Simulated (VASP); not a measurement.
# A VASP study of AlN (PBE): structure first, properties next, part 6 of 8

What structure and properties does PBE give AlN, and how near are they to the measured ones? The start is a cell from a database of measured crystal structures.

VASP 6.6.1, plane waves and PAW; the level of theory is named at each step.

So far, least gap on mesh and path (eV): step 5 (band structure (PBE)) 4.05. The relaxed cell has a = 3.130, c = 5.015 Å (conventional setting).

**9. Optical spectrum (PBE)**

Level of this step: PBE; plane waves and PAW (Al, N) (VASP).

LOPTICS sums transitions from filled to empty bands. NBANDS is raised for it.

File INCAR:

```
SYSTEM = AlN
PREC = Accurate
ENCUT = 520
EDIFF = 1E-06
NELM = 100
ISMEAR = 0
SIGMA = 0.05
LREAL = .FALSE.
ALGO = Normal
GGA = PE
NBANDS = 40
LORBIT = 11
LWAVE = .FALSE.
LCHARG = .FALSE.
KPAR = 4
LOPTICS = .TRUE.
NEDOS = 1500
CSHIFT = 0.1
```

File POSCAR:

```
AlN
1.0
    3.1295215986      0.0000000000      0.0000000000
   -1.5647607993      2.7102452061      0.0000000000
    0.0000000000      0.0000000000      5.0147745679
Al N
2 2
Direct
    0.6666666667      0.3333333333      0.0001193990
    0.3333333333      0.6666666667      0.5001193990
    0.6666666667      0.3333333333      0.3818806010
    0.3333333333      0.6666666667      0.8818806010
```

File KPOINTS:

```
Automatic mesh
0
Gamma
10 10 6
0 0 0
```

Potentials, in the order of the species: Al and N (PBE family, release 64).

On the command line:

```console
mpirun -np 4 vasp_std
```

The program printed:

```text
[... set-up lines as in an earlier step ...]
 entering main loop
       N       E                     dE             d eps       ncg     rms          rms(c)
DAV:   1     0.421538077897E+02    0.42154E+02   -0.58568E+03  4480   0.357E+02
DAV:   2    -0.320903417997E+02   -0.74244E+02   -0.69933E+02  5696   0.113E+02
DAV:   3    -0.344443893955E+02   -0.23540E+01   -0.23332E+01  5568   0.174E+01
DAV:   4    -0.344604030509E+02   -0.16014E-01   -0.16011E-01  5288   0.149E+00
DAV:   5    -0.344606225002E+02   -0.21945E-03   -0.21945E-03  5640   0.178E-01    0.121E+01
DAV:   6    -0.297686640699E+02    0.46920E+01   -0.12459E+00  5528   0.943E+00    0.372E+00
DAV:   7    -0.297937884945E+02   -0.25124E-01   -0.57297E-01  5464   0.291E+00    0.302E+00
DAV:   8    -0.297864671623E+02    0.73213E-02   -0.45936E-02  5080   0.977E-01    0.103E+00
DAV:   9    -0.297803789916E+02    0.60882E-02   -0.16019E-03  5344   0.330E-01    0.388E-01
DAV:  10    -0.297804762239E+02   -0.97232E-04   -0.12534E-03  5208   0.129E-01    0.343E-02
DAV:  11    -0.297805219788E+02   -0.45755E-04   -0.25615E-05  5512   0.206E-02    0.278E-02
DAV:  12    -0.297805255025E+02   -0.35237E-05   -0.25686E-06  5216   0.579E-03    0.152E-02
DAV:  13    -0.297805246642E+02    0.83829E-06   -0.37875E-07  4384   0.362E-03
   1 F= -.29780525E+02 E0= -.29780525E+02  d E =-.221356E-12
 optical routines
 imaginary and real dielectric function
 recalculating local potential from charge density
 direction            1
 direction            2
 direction            3
```

Wall time 8.8 s (4 MPI ranks of AMD EPYC 9R45, shared host); peak memory 0.86 GiB.

From OUTCAR (step 9):

```text
   k-points           NKPTS =     56   k-points in BZ     NKDIM =     56   number of bands    NBANDS=     40

   NELECT =      16.0000    total number of electrons

 E-fermi :   6.1986

 k-point     1 :       0.0000    0.0000    0.0000
  band No.  band energies     occupation
    ...
      4       5.1259      2.00000
      5       5.1259      2.00000
      6       5.7699      2.00000
      7       5.7699      2.00000
      8       5.9797      2.00000
      9      10.0280      0.00000
     10      12.4890      0.00000
     11      16.4445      0.00000
     12      17.0047      0.00000
     13      17.0047      0.00000
    ...

  Total       -0.0241093     -0.0241093     -0.0045342      0.0000000      0.0000000      0.0000000
  in kB       -0.9081503     -0.9081503     -0.1707934      0.0000000      0.0000000      0.0000000
  external PRESSURE =      -0.6623647 kB  Pullay stress =       0.0000000 kB

 POSITION                                       TOTAL-FORCE (eV/Angst)
 -----------------------------------------------------------------------------------
      1.56476      0.90342      0.00060        -0.000000     -0.000000      0.008894
     -0.00000      1.80683      2.50799        -0.000000      0.000000      0.008894
      1.56476      0.90342      1.91505         0.000000     -0.000000     -0.008894
     -0.00000      1.80683      4.42243        -0.000000      0.000000     -0.008894
 -----------------------------------------------------------------------------------
    total drift:                                0.000000     -0.000000      0.000657

  FREE ENERGIE OF THE ION-ELECTRON SYSTEM (eV)
  ---------------------------------------------------
  free  energy   TOTEN  =       -29.7805246642 eV

  energy  without entropy=      -29.7805246642  energy(sigma->0) =      -29.78052466

 plasma frequency squared (from intraband transitions) (eV^2)
  --------------------------------------------------------------------------------------
       0.000       0.000       0.000
       0.000       0.000       0.000
      -0.000       0.000       0.000

[... 8 parts as in an earlier step ...]

[... 8 further parts left out ...]
```

These are independent-particle spectra without excitons or local fields, and fine structure depends on the mesh and on CSHIFT.

This step gave:

```
bands                : 40
irreducible k-points : 56
Fermi energy         : 6.199 eV
pressure             : -0.06624 GPa
```

The imaginary dielectric function has structure finer than the step of the table below, so its rows give means over 0.5 eV, whole bins alone (the curve runs from 0 to 25.0 eV). Peaks (eV: height): xx 6.17: 4.43, 7.26: 8.25, 7.89: 9.51, 8.76: 7.38, 10.71: 7.12, 12.25: 5.74; zz 6.12: 7.31, 6.85: 11.8, 7.67: 8.36, 9.75: 7.33, 11.89: 6.28.

Table of imaginary dielectric function by photon energy; means over each step:

| photon energy (eV) | xx | zz |
| --- | --- | --- |
| 0.5 | 0.00514 | 0.00596 |
| 1.0 | 0.0106 | 0.0124 |
| 1.5 | 0.0168 | 0.0196 |
| 2.0 | 0.0241 | 0.0285 |
| 2.5 | 0.0337 | 0.0404 |
| 3.0 | 0.0473 | 0.0585 |
| 3.5 | 0.0714 | 0.0983 |
| 4.0 | 0.199 | 0.334 |
| 4.5 | 0.444 | 0.820 |
| 5.0 | 1.02 | 0.989 |
| 5.5 | 1.19 | 1.64 |
| 6.0 | 3.04 | 5.07 |
| 6.5 | 4.16 | 7.15 |
| 7.0 | 7.36 | 9.57 |
| 7.5 | 7.85 | 7.50 |
| 8.0 | 8.20 | 5.02 |
| 8.5 | 6.30 | 4.10 |
| 9.0 | 5.72 | 4.42 |
| 9.5 | 3.99 | 6.34 |
| 10.0 | 4.50 | 5.59 |
| 10.5 | 5.88 | 5.31 |
| 11.0 | 4.92 | 4.38 |
| 11.5 | 5.46 | 5.67 |
| 12.0 | 5.24 | 5.62 |
| 12.5 | 5.10 | 4.35 |
| 13.0 | 4.31 | 4.11 |
| 13.5 | 3.10 | 2.46 |
| 14.0 | 2.91 | 2.51 |
| 14.5 | 2.13 | 2.11 |
| 15.0 | 1.66 | 1.92 |
| 15.5 | 1.26 | 1.29 |
| 16.0 | 1.24 | 1.23 |
| 16.5 | 1.00 | 0.930 |
| 17.0 | 0.791 | 0.774 |
| 17.5 | 0.631 | 0.585 |
| 18.0 | 0.450 | 0.497 |
| 18.5 | 0.466 | 0.446 |
| 19.0 | 0.414 | 0.372 |
| 19.5 | 0.354 | 0.461 |
| 20.0 | 0.324 | 0.390 |
| 20.5 | 0.343 | 0.364 |
| 21.0 | 0.316 | 0.363 |
| 21.5 | 0.245 | 0.325 |
| 22.0 | 0.229 | 0.320 |
| 22.5 | 0.238 | 0.337 |
| 23.0 | 0.318 | 0.290 |
| 23.5 | 0.280 | 0.237 |
| 24.0 | 0.263 | 0.247 |
| 24.5 | 0.299 | 0.334 |

The real dielectric function by photon energy:

| photon energy (eV) | xx | zz |
| --- | --- | --- |
| 0 | 4.59 | 4.80 |
| 1 | 4.64 | 4.86 |
| 2 | 4.81 | 5.05 |
| 3 | 5.15 | 5.46 |
| 4 | 5.91 | 6.39 |
| 5 | 6.53 | 7.39 |
| 6 | 9.10 | 10.3 |
| 7 | 7.47 | 1.91 |
| 8 | 1.33 | 0.770 |
| 9 | 0.0815 | 3.43 |
| 10 | 1.62 | 0.0848 |
| 11 | -0.0505 | 1.22 |
| 12 | -0.384 | -1.56 |
| 13 | -2.09 | -2.32 |
| 14 | -1.82 | -1.44 |
| 15 | -1.61 | -1.61 |
| 16 | -1.28 | -1.12 |
| 17 | -1.05 | -0.990 |
| 18 | -0.597 | -0.603 |
| 19 | -0.315 | -0.212 |
| 20 | -0.111 | -0.104 |
| 21 | -0.0332 | -0.0198 |
| 22 | 0.157 | 0.130 |
| 23 | 0.320 | 0.178 |
| 24 | 0.374 | 0.366 |

Its static limit, 4.66, stands beside 4.54 from the response with local fields; local fields, the finite band count and the meshes make the difference. The mean of ε2 over directions passes 5 % of its top at 4.54 eV, against a least direct gap of 4.05 eV on this mesh, so the first direct transitions are weak, forbidden or few.

**10. Core levels (PBE)**

Core levels shift with the potential at each site, so they tell like atoms on unlike sites apart.

Changes to INCAR since step 9:

```diff
@@ -10,3 +10,3 @@
 GGA = PE
-NBANDS = 40
+NBANDS = 14
 LORBIT = 11
@@ -15,4 +15,2 @@
 KPAR = 4
-LOPTICS = .TRUE.
-NEDOS = 1500
-CSHIFT = 0.1
+ICORELEVEL = 1
```

POSCAR is that of step 9.

File KPOINTS:

```
Automatic mesh
0
Gamma
7 7 4
0 0 0
```

On the command line:

```console
mpirun -np 4 vasp_std
```

The program printed:

```text
[... set-up lines as in an earlier step ...]
 entering main loop
       N       E                     dE             d eps       ncg     rms          rms(c)
[... 13 cycles as in an earlier step ...]
   1 F= -.29780219E+02 E0= -.29780219E+02  d E =-.520411E-15
```

Elapsed: 2.2 s, on 4 MPI ranks; peak memory 0.51 GiB.

OUTCAR, selected parts (step 10):

```text
   NELECT =      16.0000    total number of electrons

 the core state eigenenergies are
   1-  1s  -1497.3434  2s    -94.6927  2p    -56.1437
   2-  1s  -1497.3434  2s    -94.6927  2p    -56.1437
   3-  1s   -367.8629
   4-  1s   -367.8629

 E-fermi :   6.2361

[... 20 parts as in an earlier step ...]

[... 1 further part left out ...]
```

These are scalar-relativistic Kohn-Sham levels of the ground state, with no core hole, so they are not binding energies.

This step gave:

```
bands                          : 14
irreducible k-points           : 24
Fermi energy                   : 6.236 eV
pressure                       : -0.04375 GPa
gap on the k-mesh              : 4.049 eV
least direct gap on the k-mesh : 4.049 eV
```

Kohn-Sham core levels. Core levels, by row:

| atom | shell | level below the valence-band top (eV) |
| --- | --- | --- |
| Al1 | 1s | 1503 |
| Al1 | 2s | 100.7 |
| Al1 | 2p | 62.12 |
| Al2 | 1s | 1503 |
| Al2 | 2s | 100.7 |
| Al2 | 2p | 62.12 |
| N3 | 1s | 373.8 |
| N4 | 1s | 373.8 |

Atoms of one element give levels within 0.1 eV of each other.

**11. Starting orbitals for the hybrid**

A hybrid converges badly from random orbitals, so a cheap semilocal run writes a WAVECAR on the same mesh first.

File INCAR:

```
SYSTEM = AlN
PREC = Accurate
ENCUT = 520
EDIFF = 1E-05
NELM = 100
ISMEAR = 0
SIGMA = 0.05
LREAL = .FALSE.
ALGO = Normal
GGA = PE
NBANDS = 14
LORBIT = 11
LWAVE = .TRUE.
LCHARG = .FALSE.
KPAR = 4
```

POSCAR is that of step 10.

File KPOINTS:

```
Automatic mesh
0
Gamma
5 5 3
0 0 0
```

On the command line:

```console
mpirun -np 4 vasp_std
```

The program printed:

```text
[... set-up lines as in an earlier step ...]
 entering main loop
       N       E                     dE             d eps       ncg     rms          rms(c)
DAV:   1     0.473948247154E+02    0.47395E+02   -0.74730E+03   280   0.103E+03
DAV:   2    -0.304123682707E+02   -0.77807E+02   -0.72863E+02   398   0.201E+02
DAV:   3    -0.344300129778E+02   -0.40176E+01   -0.40047E+01   376   0.490E+01
DAV:   4    -0.344589420168E+02   -0.28929E-01   -0.28926E-01   316   0.480E+00
DAV:   5    -0.344593125300E+02   -0.37051E-03   -0.37050E-03   376   0.542E-01    0.121E+01
DAV:   6    -0.297599013597E+02    0.46994E+01   -0.13257E+01   340   0.270E+01    0.417E+00
DAV:   7    -0.297838000526E+02   -0.23899E-01   -0.66584E-01   310   0.613E+00    0.290E+00
DAV:   8    -0.297769398824E+02    0.68602E-02   -0.67183E-02   322   0.257E+00    0.546E-01
DAV:   9    -0.297719700101E+02    0.49699E-02   -0.16023E-02   364   0.930E-01    0.247E-01
DAV:  10    -0.297725962594E+02   -0.62625E-03   -0.23437E-03   334   0.333E-01    0.129E-01
DAV:  11    -0.297725156107E+02    0.80649E-04   -0.20296E-04   382   0.110E-01    0.333E-02
DAV:  12    -0.297725182988E+02   -0.26881E-05   -0.10876E-05   252   0.309E-02
   1 F= -.29772518E+02 E0= -.29772518E+02  d E =-.243754E-14
 writing wavefunctions
```

Elapsed: 1.6 s, on 4 MPI ranks; peak memory 0.48 GiB.

Parts of OUTCAR (step 11):

```text
   k-points           NKPTS =     10   k-points in BZ     NKDIM =     10   number of bands    NBANDS=     14

   NELECT =      16.0000    total number of electrons

 E-fermi :   6.2386

 k-point     1 :       0.0000    0.0000    0.0000
  band No.  band energies     occupation
    ...
      4       5.1308      2.00000
      5       5.1308      2.00000
      6       5.7752      2.00000
      7       5.7752      2.00000
      8       5.9848      2.00000
      9      10.0309      0.00000
     10      12.4906      0.00000
     11      16.4483      0.00000
     12      17.0052      0.00000
     13      17.0052      0.00000
    ...

  Total       -0.0367681     -0.0367681     -0.0366060      0.0000000      0.0000000      0.0000000
  in kB       -1.3849809     -1.3849809     -1.3788749      0.0000000      0.0000000      0.0000000
  external PRESSURE =      -1.3829456 kB  Pullay stress =       0.0000000 kB

 POSITION                                       TOTAL-FORCE (eV/Angst)
 -----------------------------------------------------------------------------------
      1.56476      0.90342      0.00060        -0.000000      0.000000      0.005934
     -0.00000      1.80683      2.50799         0.000000     -0.000000      0.005934
      1.56476      0.90342      1.91505         0.000000     -0.000000     -0.005934
     -0.00000      1.80683      4.42243        -0.000000      0.000000     -0.005934
 -----------------------------------------------------------------------------------
    total drift:                                0.000000     -0.000000      0.000733

  FREE ENERGIE OF THE ION-ELECTRON SYSTEM (eV)
  ---------------------------------------------------
  free  energy   TOTEN  =       -29.7725182988 eV

  energy  without entropy=      -29.7725182988  energy(sigma->0) =      -29.77251830

[... 7 parts as in an earlier step ...]

[... 9 further parts left out ...]
```

Numbers from this step:

```yaml
scf_cycles: 12
irreducible_k_points: 10
free_energy_toten: -29.77 eV
fermi_energy: 6.239 eV
pressure: -0.1383 GPa
gap_on_the_k_mesh: 4.046 eV
least_direct_gap_on_the_k_mesh: 4.046 eV
```

The run ends at a pressure of -0.14 GPa, with forces up to 0.0059 eV/Å.

(Part 6 of 8 ends here.)

[Lines on the potential files, build, host, timing and source positions are cut from VASP's logs without a mark.]

[Logs are printed without paths, hosts, clocks, repeated set-up lines and the standing remarks that a program may print on its own settings, such as how far it seeks lower states.]

[Hosts, paths, dates, database ids (printed as entryN), source tags and the programs' standing remarks are cut or masked in the printed files.]

[A measured line is paired with the nearest computed mode of its activity, which favours agreement.]

[In band tables of VASP the shares of atoms and orbitals are scaled to a sum of 1 inside the atoms' spheres.]
